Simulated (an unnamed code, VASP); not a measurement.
# Sb: VASP beside the unnamed code

One calculation is typed for both programs; each brings its own data sets. How far apart do they land? Of the first pair: The structure shown is the start of the unnamed-code relaxation below; VASP solves that cell, so the two are compared at the walk's first step.

Method: plane waves, with VASP 6.6.1 beside it; PBE, in the unnamed code.

**1. Starting point**

The cell holds 2 atoms: 2 Sb. Cell: a = 4.120 Å, b = 4.120 Å, c = 27.080 Å, α = 90.0°, β = 90.0°, γ = 120.0°. Vacuum lies along c. The height across the vacuum is the one that the program set for its solve, not the one typed.

**2. The unnamed code: relaxation, PBE**

The unnamed code runs on its PAW soft_1 files.

The two programs are compared at the cell with which this relaxation starts, whose forces are those of its first step.

Contents of input.yaml:

```yaml
crystal:
  lattice:
    - [4.12, 0.0, 0.0]
    - [-2.06, 3.56802, 0.0]
    - [0.0, 0.0, 20.0]
  atoms:
    - { symbol: Sb, position: [0.333333, 0.666667, 0.541] }
    - { symbol: Sb, position: [0.666667, 0.333333, 0.459] }
  periodic: [true, true, false]
kpoints:
  mp_grid: { grid: [9, 9, 1] }
hamiltonian:
  xc: pbe
  pseudopotentials: { kind: paw, paw: { folder: soft_1 } }
scf:
  occupations: { method: gaussian, width: 0.02 }
output:
  forces: true
  stress: true
  eigenvalues: true
  write_density: true
  write_potential: true
  elf: true
  volumetric_format: npy
relax:
  adjacent_minimum: "off"
  f_tol: 0.005
  max_steps: 80
  cell: { stress_2d_tol: 0.02 }
```

Command:

```sh
$ dft run input.yaml --threads 4 --pin off --max-ram 16384MiB --backend cpu --events-out ev --progress --plain --runs-dir out
```

Numbers of over 12 decimals in the logs are rounded to 6 here.

Log:

```text
Warning: crystal.periodic: the lattice vector that does not repeat stood 0.000° off the slab's normal, 20.000 Å along it as the deck builds it. The run solves the slab on a vector along the normal, 27.080 Å long, with every atom where it was (on the deck's vector they left 18.36 Å outside them, and the widest stretch free of ions among them is 1.64 Å). A fractional position that the run reports is one of the run's ce [...]
Warning: the atoms were moved onto the symmetric positions of the space group found under crystal.symmetry.tolerance 1.0e-5 (fractional; no operation is sought that the atoms, as they stand in a round, miss by more than twice it, and no atom is moved by as much as it), and the run uses the moved positions. Before a round's move an operation carried an atom to 4.12e-6 Å from where it should land, the largest such dist [...]
[...]
Crystal: 2 atoms, lattice volume = 398.786 Å³
Initial density: handed on by an earlier stage of this run
Initial wavefunctions: those handed on with the density
iter 1 solved again at ethr=1.20e-6 eV; its pass at ethr=3.10e-3 eV (dr2=3.59e-4 eV) is discarded
SCF iter   1: F=—  HF=-12968.991539 eV  |F-HF|=—  |Δ(HF+E_count)|=         —  Δρ=2.08e-4  dr2=3.66e-4  ethr=1.20e-6  ⟨swp⟩=4.0  Hψ=1815  notcnv=0
preconditioner: auto → Resta (q_TF=auto, 1.773 Å⁻¹)  ε∞=1.6  [insulator: Δε(μ)=1.345 eV  Ē_g=7.875 eV  σ=0.020 eV  W_gap=1.00  n_scr=20 (ndim 8)  ℏωp=5.9 eV  f_vac=0.777  D(μ)=0.00/eV (n_scr^D=0)  ε∞_Penn≈1.6  vacuum switching on, ρ_ref=4.5e-3 e/Å³]
SCF iter   2: F=—  HF=-12968.991426 eV  |F-HF|=—  |Δ(HF+E_count)|=   1.13e-4  Δρ=1.10e-4  dr2=3.33e-5  ethr=1.20e-6  ⟨swp⟩=3.0  Hψ=467  notcnv=0
SCF iter   3: F=—  HF=-12968.991460 eV  |F-HF|=—  |Δ(HF+E_count)|=   3.47e-5  Δρ=3.62e-5  dr2=3.30e-6  ethr=1.11e-7  ⟨swp⟩=2.0  Hψ=289  notcnv=0
iter 4 did not close the SCF: its close was put off until two iterations running show no level that it waits for move by more than its bar (scf_convergence_deferred on its scf_iter line)
SCF iter   4: F=-12968.991460 eV  HF=-12968.991460 eV  |F-HF|=7.36e-9  |Δ(HF+E_count)|=   4.11e-7  Δρ=3.94e-6  dr2=7.23e-8  ethr=4.70e-10  ⟨swp⟩=15.2  Hψ=2438  notcnv=0
SCF iter   5: F=-12968.991460 eV  HF=-12968.991460 eV  |F-HF|=1.03e-9  |Δ(HF+E_count)|=   1.64e-8  Δρ=8.08e-7  dr2=2.43e-9  ethr=2.41e-10  ⟨swp⟩=9.1  Hψ=1587  notcnv=0
SCF 2 converged in 5 iterations: F = -12968.991460 eV  dr2 = 2.43e-9
  greatest PAW one-centre occupation: 0.995 electrons in one spin orbital (limit 2), on the Sb atom at site 1 (counted from 0), in its partial waves of l = 2
relax step   2: F+E_penalty+E_count = -12968.99145991 eV  Δ(F+E_penalty+E_count) = +5.070e-4 eV  max|allowed force component| = 1.069e-1 eV/Å  Δτ_max = 0.0094 Å  P = +0.083 N/m  Ω = 398.786 Å³  energy of the carried Pulay correction = -1.204e-5 eV  fix = [c, alpha, beta]  (5 SCF iters, dr2 threshold 1.41e-7 eV, rejected (line search))
[...]
relax step   3: F+E_penalty+E_count = -12968.99210674 eV  Δ(F+E_penalty+E_count) = -1.398e-4 eV  max|allowed force component| = 8.569e-4 eV/Å  Δτ_max = 0.0031 Å  P = +0.012 N/m  Ω = 398.469 Å³  energy of the carried Pulay correction = -6.628e-6 eV  fix = [c, alpha, beta]  reactions: c +0.000 N/m  (7 SCF iters, accepted)
[...]
relax step   4: F+E_penalty+E_count = -12968.99211491 eV  Δ(F+E_penalty+E_count) = -8.165e-6 eV  max|allowed force component| = 8.486e-4 eV/Å  Δτ_max = 0.0000 Å  P = +0.012 N/m  Ω = 398.469 Å³  fix = [c, alpha, beta]  reactions: c +0.000 N/m  stress off target by 1.17e-2 N/m on what of the cell is left free  SCF on the basis re-selected at this cell (its energy is not comparable with the rows above)  (6 SCF iters)
basis re-selected at this cell: Δ(F+E_penalty+E_count) = -8.165e-6 eV, ΔP = +0.000 N/m vs the last step (what re-selecting the basis moved, of the pressure what is left beyond the Pulay correction that the steps carried, after the strain that the cell walked since its last selection, with what the two solves' SCF thresholds leave and, on support functions, any second-order correction that the steps lacked; it is no m [...]
SCF converged after 6 iterations
Free energy (F): -12968.992115 eV
Harris-Foulkes:  -12968.992115 eV  (|F-HF|=1.74e-9)
Internal energy: -12968.992115 eV  (E = F + TS)
E sigma→0 (E₀):  -12968.992115 eV
Fermi energy:    -4.187288 eV
--- Per-component energies (eV) ---
  E_band       = -757.876129
  E_kinetic    = 323.805168
  E_local      = -34692.694049  (includes V_loc(G=0)·N_el)
  E_nonlocal   = 779.330092
  E_hartree    = 16862.626900
  E_xc         = -196.391445
  E_vxc        = -179.612962  (∫ρ·V_xc dr)
  E_paw        = -9087.136949  (= ΣΔE_a)
  E_vpaw       = -713.958505  (= ΣTr[D̂ρ^β])
  E_aug_tail   = 0.000277  (compensation charges beyond the density's cutoff)
  E_ewald      = 13041.467891
  E_smearing   = -0.000000  (= −TS)
  E_closure    = 0.000000  (closes the sum)
  Σ components = -12968.992115   (vs F -12968.992115, Δ=0.00e0)
--- Forces (eV/Å), atoms counted from 1 ---
  atom   1  Sb     0.00000000    -0.00000000     0.00084861
  atom   2  Sb     0.00000000     0.00000000    -0.00084861
  max |Σ_I F_I| component: 3.70e-17 eV/Å
--- 2D stress c σ (N/m, compression-positive) ---
        0.011717       0.000000       0.000000
        0.000000       0.011717       0.000000
        0.000000       0.000000       0.000000
  P = ½ c Tr σ = 0.0117 N/m
--- Band table (eV; the first three rows and the last of 12) ---
  k-point 0: bands = ["-33.3853", "-33.3853", "-33.3143", "-33.3143", "-33.2676", "-33.2073", "-33.2073", "-33.1697", "-33.1273", "-33.1273", "-16.0818", "-11.1358", "-5.4186", "-4.8421", "-4.8421", "-3.2537", "-2.0487", "-2.0487", "-0.5314"]
  k-point 1: bands = ["-33.3846", "-33.3792", "-33.3134", "-33.3103", "-33.2660", "-33.2100", "-33.2074", "-33.1714", "-33.1344", "-33.1277", "-15.9512", "-11.1360", "-5.9158", "-5.3679", "-5.1225", "-2.7592", "-1.9956", "-1.7826", "-0.3596"]
  k-point 2: bands = ["-33.3825", "-33.3619", "-33.3109", "-33.2994", "-33.2608", "-33.2181", "-33.2086", "-33.1771", "-33.1532", "-33.1287", "-15.5676", "-11.2456", "-7.1998", "-5.6535", "-5.3345", "-3.3551", "-1.3984 (-1.3984°)", "-1.3417", "-0.0375"]
  k-point 11: bands = ["-33.3784", "-33.2846", "-33.2846", "-33.2828", "-33.2505", "-33.2505", "-33.2333", "-33.1969", "-33.1969", "-33.1344", "-13.2924", "-13.2924", "-8.3260", "-6.6203", "-6.6203", "-3.3049", "-1.2325", "-1.2325", "1.8076"]
  ° read free of the cell's end (the report's vacuum.weakly_bound_levels)
--- Relaxed structure (3 steps of the walk, 2 accepted, 1 SCFs on fresh bases) ---
  F+E_penalty+E_count = -12968.99211491 eV   max|allowed force component| = 8.486e-4 eV/Å   (the final SCF, on the basis selected at the relaxed cell)
  cell:  # Å, volume = 398.4693 Å³
    - [4.121998, 0, 0]
    - [-2.060999, 3.569755, 0]
    - [0, 0, 27.080000]
  atoms:
    - { symbol: Sb, position: [0.333333, 0.666667, 0.399442] }
    - { symbol: Sb, position: [0.666667, 0.333333, 0.339110] }
```

The job ended after 7.7 s (4 threads of Arm Neoverse V1, shared host; peak memory 0.66 GiB).

The column dr2 measures how far the density is from self-consistency, as an energy; F and HF (Harris–Foulkes) agree once it is small.

**3. VASP: single point, PBE, start cell, pair 1**

The same cell, functional, mesh and smearing now go to VASP, with its own data sets.

Lines of VASP's logs that name or quote its potential files are left out.

Contents of INCAR:

```
SYSTEM = Sb
PREC = Accurate
ENCUT = 400
EDIFF = 1E-06
NELM = 120
ISMEAR = 0
SIGMA = 0.02
LREAL = .FALSE.
ALGO = Normal
GGA = PE
NBANDS = 11
LORBIT = 11
LWAVE = .FALSE.
LCHARG = .FALSE.
ISIF = 2
LDIPOL = .TRUE.
IDIPOL = 3
DIPOL = 0.5 0.5 0.369
LVHAR = .TRUE.
LASPH = .TRUE.
GGA_COMPAT = .FALSE.
EFERMI = MIDGAP
NELMDL = -8
KPAR = 2
```

Contents of POSCAR:

```
Sb
1.0
    4.1199970000      0.0000000000      0.0000000000
   -2.0599990000      3.5680220000      0.0000000000
    0.0000000000      0.0000000000     27.0800000000
Sb
2
Direct
    0.3333335077      0.6666668535      0.3995568685
    0.6666668752      0.3333334268      0.3389955687
```

Contents of KPOINTS:

```
Automatic mesh
0
Gamma
9 9 1
0 0 0
```

PAW data sets: Sb (PBE family, release 64).

Command:

```sh
$ mpirun -np 2 vasp_std
```

Log:

```text
[banner, memory and clock lines left out]
running    2 mpi-ranks, on    1 nodes
 distrk:  each k-point on    1 cores,    2 groups
 distr:  one band on    1 cores,    1 groups

 POSCAR found type information on POSCAR Sb
 POSCAR found :  1 types and       2 ions
 LDA part: xc-table for (Slater+PW92), standard interpolation
 POSCAR, INCAR and KPOINTS ok, starting setup
 FFT: planning ... GRIDC
 FFT: planning ... GRID_SOFT
 FFT: planning ... GRID
 WAVECAR not read
 entering main loop
       N       E                     dE             d eps       ncg     rms          rms(c)
DAV:   1     0.494128289167E+02    0.49413E+02   -0.21437E+03   264   0.440E+02
DAV:   2    -0.373056613206E+01   -0.53143E+02   -0.47883E+02   404   0.842E+01
DAV:   3    -0.809050550981E+01   -0.43599E+01   -0.43478E+01   390   0.303E+01
DAV:   4    -0.814678819148E+01   -0.56283E-01   -0.56263E-01   332   0.433E+00
DAV:   5    -0.814883397187E+01   -0.20458E-02   -0.20458E-02   375   0.969E-01
DAV:   6    -0.814887851072E+01   -0.44539E-04   -0.44539E-04   350   0.109E-01
DAV:   7    -0.814888019630E+01   -0.16856E-05   -0.16856E-05   383   0.195E-02
DAV:   8    -0.814888024835E+01   -0.52044E-07   -0.52032E-07   278   0.240E-03    0.294E+00
DAV:   9    -0.812264462545E+01    0.26236E-01   -0.12948E-02   303   0.586E-01    0.182E+00
DAV:  10    -0.810479494572E+01    0.17850E-01   -0.34474E-02   309   0.950E-01    0.100E-01
DAV:  11    -0.810473874732E+01    0.56198E-04   -0.17608E-03   333   0.223E-01    0.395E-02
DAV:  12    -0.810455558677E+01    0.18316E-03   -0.28356E-04   361   0.853E-02    0.200E-02
DAV:  13    -0.810454163350E+01    0.13953E-04   -0.54134E-05   315   0.324E-02    0.122E-02
DAV:  14    -0.810456991167E+01   -0.28278E-04   -0.34352E-05   307   0.206E-02    0.642E-03
DAV:  15    -0.810468358290E+01   -0.11367E-03   -0.28634E-05   296   0.190E-02    0.296E-03
DAV:  16    -0.810473016726E+01   -0.46584E-04   -0.46603E-06   326   0.794E-03    0.153E-03
DAV:  17    -0.810475861930E+01   -0.28452E-04   -0.15435E-06   329   0.442E-03    0.899E-04
DAV:  18    -0.810478524922E+01   -0.26630E-04   -0.15179E-06   342   0.316E-03    0.545E-04
DAV:  19    -0.810479463347E+01   -0.93843E-05   -0.27796E-07   364   0.139E-03    0.458E-04
DAV:  20    -0.810479977912E+01   -0.51457E-05   -0.13205E-07   295   0.866E-04    0.212E-04
DAV:  21    -0.810480170776E+01   -0.19286E-05   -0.44420E-08   272   0.507E-04    0.903E-05
DAV:  22    -0.810480249872E+01   -0.79096E-06   -0.18190E-08   279   0.283E-04
   1 F= -.81048025E+01 E0= -.81048025E+01  d E =0.000000E+00
```

Hardware: 2 MPI ranks of AMD EPYC 7R43 (Zen 3), shared host.

From OUTCAR (step 3):

```text
ion  position               nearest neighbor table
   1  0.333  0.667  0.400-   2 2.89   2 2.89   2 2.89
   2  0.667  0.333  0.339-   1 2.89   1 2.89   1 2.89

  LATTYP: Found a hexagonal cell.
 ALAT       =     4.1199970000
 C/A-ratio  =     6.5728203200

 Subroutine GETGRP returns: Found 12 space group operations
 (whereof  6 operations were pure point group operations)

The static configuration has the point symmetry C_3v.
 The point group associated with its full space group is D_3d.

 Found     12 irreducible k-points:

   k-points           NKPTS =     12   k-points in BZ     NKDIM =     12   number of bands    NBANDS=     11

   dimension x,y,z NGX =    28 NGY =   28 NGZ =  180
   dimension x,y,z NGXF=    56 NGYF=   56 NGZF=  360

   ENCUT  =  400.0 eV  29.40 Ry    5.42 a.u.   6.72  6.72 44.16*2*pi/ulx,y,z

   NELECT =      10.0000    total number of electrons

 k-points in reciprocal lattice and weights: Automatic mesh
   0.00000000  0.00000000  0.00000000       0.012
   0.11111111  0.00000000  0.00000000       0.074
   0.22222222  0.00000000  0.00000000       0.074
   0.33333333  0.00000000  0.00000000       0.074
   0.44444444  0.00000000  0.00000000       0.074
   0.11111111  0.11111111  0.00000000       0.074
   0.22222222  0.11111111  0.00000000       0.148
   0.33333333  0.11111111  0.00000000       0.148
   0.44444444  0.11111111  0.00000000       0.074
   0.22222222  0.22222222  0.00000000       0.074
   0.33333333  0.22222222  0.00000000       0.148
   0.33333333  0.33333333  0.00000000       0.025

 dipolmoment           0.000000      0.000000      0.000002 electrons x Angstroem

 average (electrostatic) potential at core
       1 -95.3752       2 -95.3752

 E-fermi :  -2.4743

 k-point     1 :       0.0000    0.0000    0.0000
  band No.  band energies     occupation
      1     -14.3759      2.00000
      2      -9.3933      2.00000
      3      -3.6890      2.00000
      4      -3.1216      2.00000
      5      -3.1216      2.00000
      6      -1.5648      0.00000
      7      -0.3269      0.00000
      8      -0.3269      0.00000
      9       1.1945      0.00000
     10       1.4519      0.00000
    ...

 k-point     2 :       0.1111    0.0000    0.0000
  band No.  band energies     occupation
      1     -14.2456      2.00000
      2      -9.3944      2.00000
      3      -4.2051      2.00000
      4      -3.6363      2.00000
      5      -3.4029      2.00000
      6      -1.0513      0.00000
      7      -0.2836      0.00000
      8      -0.0593      0.00000
      9       1.3654      0.00000
     10       1.5973      0.00000
    ...

 k-point     3 :       0.2222    0.0000    0.0000
  band No.  band energies     occupation
      1     -13.8627      2.00000
      2      -9.5090      2.00000
      3      -5.4901      2.00000
      4      -3.9357      2.00000
      5      -3.5965      2.00000
      6      -1.6458      0.00000
      7       0.3271      0.00000
      8       0.3659      0.00000
      9       1.6871      0.00000
     10       2.0259      0.00000
    ...

  Total        0.0209281      0.0209281      0.0515826     -0.0000000      0.0000000     -0.0000000
  in kB        0.0842299      0.0842299      0.2076064     -0.0000000      0.0000000     -0.0000000
  external PRESSURE =       0.1253554 kB  Pullay stress =       0.0000000 kB

  energy-cutoff  :      400.00
  volume of cell :      398.08
      direct lattice vectors                 reciprocal lattice vectors
     4.119997000  0.000000000  0.000000000     0.242718623  0.140133699  0.000000000
    -2.059999000  3.568022000  0.000000000     0.000000000  0.280267330  0.000000000
     0.000000000  0.000000000 27.080000000     0.000000000  0.000000000  0.036927622

 POSITION                                       TOTAL-FORCE (eV/Angst)
 -----------------------------------------------------------------------------------
      0.00000      2.37868     10.82000        -0.000000     -0.000000      0.034743
      2.06000      1.18934      9.18000         0.000000      0.000000     -0.034743
 -----------------------------------------------------------------------------------
    total drift:                               -0.000168     -0.000171      0.000060

  FREE ENERGIE OF THE ION-ELECTRON SYSTEM (eV)
  ---------------------------------------------------
  free  energy   TOTEN  =        -8.1048024987 eV

  energy  without entropy=       -8.1048024987  energy(sigma->0) =       -8.10480250

 vacuum level on the upper side and lower side of the slab         1.734         1.734

 total charge
# of ion       s       p       d       tot
------------------------------------------
    1        1.211   1.162   0.026   2.400
    2        1.211   1.162   0.026   2.400
--------------------------------------------------
tot          2.423   2.324   0.052   4.799

[... 3 further parts left out ...]
```

The run ends at a pressure of 0.01 GPa, with forces up to 0.035 eV/Å.

**4. Comparison**

Known differences besides the potentials themselves: the unnamed code cuts the interaction across the vacuum, VASP repeats the sheet with a dipole correction (LDIPOL); the data sets hold 30 valence electrons in the unnamed code (on its PAW soft_1 files) and 10 in VASP; the unnamed code takes its cutoff from its data sets, VASP runs at 400 eV. Total energies have different zeros and are not compared.

Forces (eV/Å; atoms numbered as in POSCAR):

```
atom       unnamed x, y, z          VASP x, y, z
 Sb1  0.000, 0.000, -0.048   0.000, 0.000, 0.035
 Sb2   0.000, 0.000, 0.048  0.000, 0.000, -0.035
```

The forces differ by 47 meV/Å r.m.s., which is 236.7 % of the r.m.s. force of 0.020 eV/Å (both taken over all components). Where the cell holds vacuum, a pressure given here is an average over it and none of the material.

**5. What the set-up changes**

Further runs change the set-up of one program: the unnamed code's method, potentials or start, or VASP's data sets, cutoff or form of LDA. The table gives that difference for each run.

```csv
run,r.m.s. force difference (meV/Å)
as above,47
VASP with the data sets Sb_d_GW,0.25
```

**6. The unnamed code: relaxation, PBE**

This run makes the geometry at which the two programs are then compared.

The structure compared here is the end of the unnamed-code relaxation.

This is the run of step 2 again, met here at its other cell.

**7. VASP: single point, PBE, relaxed cell, pair 2**

The same cell, functional, mesh and smearing now go to VASP, with its own data sets.

INCAR is that of step 3.

Contents of POSCAR:

```
Sb
1.0
    4.1219981202      0.0000000000      0.0000000000
   -2.0609990601      3.5697550865      0.0000000000
    0.0000000000      0.0000000000     27.0800000000
Sb
2
Direct
    0.3333333333      0.6666666667      0.3994421230
    0.6666666667      0.3333333333      0.3391103142
```

KPOINTS is that of step 3.

Command:

```sh
$ mpirun -np 2 vasp_std
```

Log:

```text
[... set-up lines as in an earlier step ...]
 entering main loop
       N       E                     dE             d eps       ncg     rms          rms(c)
DAV:   1     0.516533893262E+02    0.51653E+02   -0.22796E+03   264   0.456E+02
DAV:   2    -0.323119919487E+01   -0.54885E+02   -0.49986E+02   451   0.797E+01
DAV:   3    -0.805151813466E+01   -0.48203E+01   -0.48050E+01   370   0.314E+01
DAV:   4    -0.814589894087E+01   -0.94381E-01   -0.94372E-01   334   0.536E+00
[...]
DAV:  20    -0.810446983058E+01   -0.52931E-05   -0.13934E-07   295   0.886E-04    0.217E-04
DAV:  21    -0.810447170383E+01   -0.18732E-05   -0.41705E-08   280   0.493E-04    0.842E-05
DAV:  22    -0.810447251562E+01   -0.81180E-06   -0.19083E-08   279   0.287E-04
   1 F= -.81044725E+01 E0= -.81044725E+01  d E =0.000000E+00
```

Parts of OUTCAR (step 7):

```text
  Total        0.0411981      0.0411981      0.1331044      0.0000000      0.0000000      0.0000000
  in kB        0.1656505      0.1656505      0.5351902      0.0000000      0.0000000      0.0000000
  external PRESSURE =       0.2888304 kB  Pullay stress =       0.0000000 kB

 POSITION                                       TOTAL-FORCE (eV/Angst)
 -----------------------------------------------------------------------------------
     -0.00000      2.37984     10.81689        -0.000000     -0.000000      0.084701
      2.06100      1.18992      9.18311         0.000000      0.000000     -0.084701
 -----------------------------------------------------------------------------------
    total drift:                               -0.000000      0.000000      0.000008

  FREE ENERGIE OF THE ION-ELECTRON SYSTEM (eV)
  ---------------------------------------------------
  free  energy   TOTEN  =        -8.1044725156 eV

  energy  without entropy=       -8.1044725156  energy(sigma->0) =       -8.10447252

[... 1 part as in an earlier step ...]

[... 2 further parts left out ...]
[key lines of the parts left out:]
E-fermi :  -2.4904
```

The run ends at a pressure of 0.03 GPa, with forces up to 0.085 eV/Å.

**8. Differences**

What differs besides the data sets and the points named for the pairs above, as far as they apply: the data sets hold 30 valence electrons in the unnamed code (on its PAW soft_1 files) and 10 in VASP. Total energies have different zeros and are not compared.

Both answers:

| quantity | unnamed code | VASP | difference |
| --- | --- | --- | --- |
| gap on the k mesh (eV) | 1.310 | 1.316 | -0.006 |

Forces (eV/Å; atoms numbered as in POSCAR):

| atom | unnamed code x, y, z | VASP x, y, z |
| --- | --- | --- |
| Sb1 | 0.000, 0.000, 0.001 | 0.000, 0.000, 0.085 |
| Sb2 | 0.000, 0.000, -0.001 | 0.000, 0.000, -0.085 |

The forces differ by 48 meV/Å r.m.s., where the r.m.s. force is 0.000 eV/Å in the unnamed code and 0.049 eV/Å in VASP: the atoms lie near their places of rest in the unnamed code, so a percentage would say little (all taken over all components). A gap on the mesh is an upper bound, since the band edges may lie between its points. Where the cell holds vacuum, a pressure given here is an average over it and none of the material.

(Continued in part 2 of 2.)

[Lines on the potential files, build, host, timing and source positions are cut from VASP's logs without a mark.]

[Logs are printed without paths, hosts, clocks, repeated set-up lines and the standing remarks that a program may print on its own settings, such as how far it seeks lower states.]

[Hosts, paths, dates, database ids (printed as entryN), source tags and the programs' standing remarks are cut or masked in the printed files.]

[VASP runs that did not converge can be left out without a line of their own.]
